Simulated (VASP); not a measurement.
A 70-atom supercell of SiC (4h) holds Si vacancy with a neighbouring C vacancy in charge state -2. It is relaxed twice: without spin polarisation (closed shell, 0 μB), and spin-polarised with the total moment held at 2 μB. An open-shell state with 0 μB was not tried. Method: PBE GGA, VASP's PBE PAW potentials (set 64) (plane waves; VASP). Settings: PREC = Normal, LREAL = Auto, ISYM = 0, NELECT = 282.0, EDIFF = 1E-5, 400 eV cut-off, 1×1×1 Γ-centred mesh, Gaussian smearing of 0.050 eV, potentials Si C.

The cell is charged, with a uniform compensating background. The supercell is sampled at Γ alone, which is coarse: total energies, pressure and levels can be off, energies of defects by several tenths of an eV.

### Question
Which spin state lies lower, and by how much?

### Answer
The state with 0 μB lies lower, by 0.35 eV.

The cell is a supercell with a defect, built from SiC (4h).
